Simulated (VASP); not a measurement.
# MoSeS in VASP: further runs, part 3 of 3

VASP 6.6.1.

### Step 5. Relaxation of cell and atoms, r2SCAN+rVV10, collinear spin, ferromagnetic start

This run uses another cell than the first one, of 72.50 Å³/atom, 1.142 times its volume.

Input file INCAR:

```
SYSTEM = MoSeS
PREC = Accurate
ENCUT = 600
EDIFF = 1E-6
ISMEAR = 0
SIGMA = 0.03
LREAL = .False.
LASPH = .True.
NELM = 120
ALGO = Normal
ISIF = 3
LWAVE = .False.
LCHARG = .False.
ISPIN = 2
MAGMOM = 1 0 0
LORBIT = 11
LMAXMIX = 4
METAGGA = R2SCAN
LMIXTAU = .True.
LUSE_VDW = .True.
IVDW_NL = 2
BPARAM = 11.95
CPARAM = 0.0093
IBRION = 2
NSW = 90
EDIFFG = -0.01
AMIX = 0.2
BMIX = 1E-4
AMIX_MAG = 0.8
BMIX_MAG = 1E-4
LATTICE_CONSTRAINTS = .TRUE. .TRUE. .FALSE.
KPAR = 2
```

Input file KPOINTS:

```
regular mesh
0
Gamma
  12 12 1
  0 0 0
```

Input file POSCAR:

```
MoSeS
1.0
    3.4394182400      0.0000000000      0.0000000000
   -1.7197091200      2.9786235700      0.0000000000
    0.0000000000      0.0000000000     21.2290008000
Mo S Se
1 1 1
Direct
    0.0000000000      0.0000000000      0.5000000000
    0.3333333300      0.6666666700      0.5760516400
    0.3333333300      0.6666666700      0.4239483600
```

Potentials or basis: VASP PAW PBE potentials, release 64 (Mo_sv, S, Se).

Started as:

```console
> cat potpaw_PBE.64/Mo_sv/POTCAR potpaw_PBE.64/S/POTCAR potpaw_PBE.64/Se/POTCAR > POTCAR
> mpirun -np 2 vasp_std > vasp.out
```

OUTCAR:

```text
SYSTEM = MoSeS
   PREC = Accurate
   ENCUT = 600
   EDIFF = 1E-6
   ISMEAR = 0
   LREAL = .False.
   LASPH = .True.
   NELM = 120
   ISIF = 3
   ISPIN = 2
   LORBIT = 11
   METAGGA = R2SCAN
   IVDW_NL = 2
   BPARAM = 11.95
   IBRION = 2
   NSW = 90
   EDIFFG = -0.01
   AMIX = 0.2
   AMIX_MAG = 0.8

 ion  position               nearest neighbor table
   1  0.000  0.000  0.500-   2 2.56   3 2.56   2 2.56   3 2.56   2 2.56   3 2.56
   2  0.333  0.667  0.576-   1 2.56   1 2.56   1 2.56
   3  0.333  0.667  0.424-   1 2.56   1 2.56   1 2.56

  LATTYP: Found a hexagonal cell.
 ALAT       =     3.4394182400
 C/A-ratio  =     6.1722649933

  Lattice vectors:

 A1 = (   3.4394182400,   0.0000000000,   0.0000000000)
 A2 = (  -1.7197091200,   2.9786235700,   0.0000000000)
 A3 = (   0.0000000000,   0.0000000000,  21.2290008000)

Analysis of symmetry for initial positions (statically):
=====================================================================
 Subroutine PRICEL returns:
 Original cell was already a primitive cell.

 Routine SETGRP: Setting up the symmetry group for a
 hexagonal supercell.

 Subroutine GETGRP returns: Found  6 space group operations
 (whereof  6 operations were pure point group operations)
 out of a pool of 24 trial point group operations.

The static configuration has the point symmetry C_3v.

Analysis of symmetry for dynamics (positions and initial velocities):
=====================================================================
 Subroutine PRICEL returns:
 Original cell was already a primitive cell.

 Routine SETGRP: Setting up the symmetry group for a
 hexagonal supercell.
[... 158 lines left out ...]

 number of electron      26.0000004 magnetization       0.0001029

 number of electron      26.0000004 magnetization      -0.0000959

 Free energy of the ion-electron system (eV)
  ---------------------------------------------------
  ext. energy  EPLUGINS =         0.00000000
  ---------------------------------------------------
  free energy    TOTEN  =       -49.79098519 eV

  energy without entropy =      -49.79098519  energy(sigma->0) =      -49.79098519

------------------------ aborting loop because EDIFF is reached ----------------------------------------

  FORCE on cell =-STRESS in cart. coord.  units (eV):
  Direction    XX          YY          ZZ          XY          YZ          ZX
  --------------------------------------------------------------------------------------
  -------------------------------------------------------------------------------------
  Total       -5.8131536     -5.8131536     -3.2798265      0.0000000      0.0000000     -0.0000000
  in kB      -42.8244915    -42.8244915    -24.1619116      0.0000000      0.0000000     -0.0000000
  external PRESSURE =     -36.6036315 kB  Pullay stress =       0.0000000 kB
[... 96 lines left out ...]
  FREE ENERGIE OF THE ION-ELECTRON SYSTEM (eV)
  ---------------------------------------------------
  free  energy   TOTEN  =       -50.2481767200 eV

  energy  without entropy=      -50.2481767200  energy(sigma->0) =      -50.24817672

[... ionic steps 4 to 9 ...]

--------------------------------------- Ionic step       10  -------------------------------------------

 number of electron      26.0000000 magnetization       0.0000000

 number of electron      26.0000000 magnetization      -0.0000000
[... 75 lines left out ...]
 number of electron      26.0000000 magnetization       0.0000000

 number of electron      26.0000000 magnetization      -0.0000000

 Free energy of the ion-electron system (eV)
  ---------------------------------------------------
  ext. energy  EPLUGINS =         0.00000000
  ---------------------------------------------------
  free energy    TOTEN  =       -50.25572146 eV

  energy without entropy =      -50.25572146  energy(sigma->0) =      -50.25572146

 E-fermi :  -2.0941     XC(G=0):  -3.7365

 val. band max:       -2.2834929925   @ k =   0.0000   0.0000   0.0000
 cond. band min:      -0.6109696473   @ k =   0.3333   0.3333   0.0000
 fundamental gap:      1.6725233451
 Fermi energy:        -2.0940948734

 spin component 1

 k-point     1 :       0.0000    0.0000    0.0000
  band No.  band energies     occupation
      1     -65.0471      1.00000
      2     -38.4733      1.00000
      3     -38.2753      1.00000
      4     -38.2753      1.00000
      5     -17.1696      1.00000
      6     -15.8117      1.00000
[... 375 lines left out ...]
      4     -38.3934      1.00000
      5     -14.9433      1.00000
      6     -14.7946      1.00000
[... 10 lines left out ...]
     17       2.6844      0.00000
     18       5.0357      0.00000
 Fermi energy:        -2.0940948734

 spin component 2

 k-point     1 :       0.0000    0.0000    0.0000
  band No.  band energies     occupation
      1     -65.0471      1.00000
      2     -38.4733      1.00000
      3     -38.2753      1.00000
      4     -38.2753      1.00000
      5     -17.1696      1.00000
      6     -15.8117      1.00000
[... 418 lines left out ...]
  FREE ENERGIE OF THE ION-ELECTRON SYSTEM (eV)
  ---------------------------------------------------
  free  energy   TOTEN  =       -50.2557214606 eV

  energy  without entropy=      -50.2557214606  energy(sigma->0) =      -50.25572146

 reached required accuracy - stopping structural energy minimisation

 total charge

# of ion       s       p       d       tot
------------------------------------------
    1        2.275   6.203   3.904  12.382
    2        1.351   2.361   0.000   3.712
    3        1.478   2.383   0.065   3.926
--------------------------------------------------
tot          5.104  10.947   3.969  20.020

 magnetization (x)

# of ion       s       p       d       tot
------------------------------------------
    1        0.000   0.000   0.000   0.000
    2       -0.000  -0.000   0.000  -0.000
    3        0.000  -0.000  -0.000  -0.000
--------------------------------------------------
tot          0.000  -0.000   0.000  -0.000
```

It took 56 min on 2 MPI ranks of Intel Xeon Platinum 8488C (Sapphire Rapids), shared host; peak memory 1.2 GiB.

Results:

| Item | Value |
| --- | --- |
| Free energy | -50.2557 eV |
| Relaxed volume | 64.29 Å³/atom |
| Relaxed cell | a = 3.239 Å, b = 3.239 Å, c = 21.229 Å, α = 90.00°, β = 90.00°, γ = 120.00° |
| Space group after relaxing (to 0.05 Å) | P3m1 (No. 156) |
| Energy gained by relaxing | 154.9 meV/atom |
| Ionic steps | 12 |
| Largest force after relaxing | 0.003 eV/Å |
| Band gap on the k mesh | 1.67 eV, indirect (least direct gap 1.69 eV) |
| Net moment | 0.00 μB per cell |
| Valence electrons inside the program's atomic spheres | Mo 12.38; S 3.71; Se 3.93 |

Forces on the atoms (eV/Å):
```
Mo   0.000  0.000  0.001
S    0.000  0.000  0.002
Se   0.000  0.000 -0.003
```

The path:
| step | energy change (eV) | largest force (eV/Å) | pressure (GPa) | volume (Å³) |
| --- | --- | --- | --- | --- |
| 1 | 0.0000 | 1.9479 | -3.66 | 217.49 |
| 2 | -0.1258 | 2.8452 | 5.26 | 178.72 |
| 3 | -0.4572 | 0.4002 | 0.20 | 194.87 |
| 4 | -0.4573 | 0.4111 | 0.29 | 194.43 |
| 5 | -0.4629 | 0.2097 | 0.00 | 193.95 |
| 6 | -0.4629 | 0.2260 | -0.02 | 193.93 |
| 7 | -0.4646 | 0.0702 | -0.04 | 192.82 |
| 8 | -0.4647 | 0.0123 | -0.03 | 193.08 |
| 9 | -0.4647 | 0.0123 | -0.05 | 193.06 |
| 10 | -0.4647 | 0.0399 | -0.05 | 192.94 |
| 11 | -0.4647 | 0.0161 | -0.03 | 193.04 |
| 12 | -0.4647 | 0.0033 | 0.00 | 192.87 |

Final structure:
```
Mo S Se
1.0
     3.23896    0.00000    0.00000
    -1.61948    2.80502    0.00000
     0.00000    0.00000   21.22900
Mo S Se
1 1 1
Cartesian
  0.0000 0.0000 10.6714
  0.0000 1.8700 12.1939
  0.0000 1.8700 8.9781
```

Levels at points of the mesh, in eV from the valence-band top:
Spin up:
```tsv
k point	band 11	band 12	band 13	band 14	band 15	band 16
(0.00, 0.00, 0.00)	-1.32	-1.32	0.00	3.00	3.00	3.33
(0.50, 0.00, 0.00)	-2.01	-0.87	-0.66	2.23	2.68	4.02
```
Spin down:
```
           k point  band 11  band 12  band 13  band 14  band 15  band 16
(0.00, 0.00, 0.00)    -1.32    -1.32     0.00     3.00     3.00     3.33
(0.50, 0.00, 0.00)    -2.01    -0.87    -0.66     2.23     2.68     4.02
```

Caveat: the PAW data sets were made with another functional, which shifts forces and pressure a little. r2SCAN opens gaps a little over a GGA but as a rule still falls short of measured ones.

### Step 6. Summary

| level | potentials or basis | gap on the mesh (eV) | moment (μB) | relaxed volume (Å³/atom) |
| --- | --- | --- | --- | --- |
| PBE+D3(BJ) | VASP PAW PBE potentials, release 64 (Mo_sv, S, Se) | 1.67 | 0.00 | 63.44 |
| LDA | VASP PAW LDA potentials, release 64 (Mo_sv, S, Se) | 1.75 | 0.00 | 62.12 |
| r2SCAN+rVV10 | VASP PAW PBE potentials, release 64 (Mo_sv, S, Se) | 1.67 | 0.00 | 64.29 |

Alike in all rows: task relaxation of cell and atoms; spin collinear, ferromagnetic start; cell relaxed; k mesh 12 × 12 × 1; cutoff (eV) 600; smearing gaussian 0.03 eV.

Caveats: the PAW data sets were made with another functional, which shifts forces and pressure a little (some runs).

Absolute energies hang on the potentials; compare differences alone.
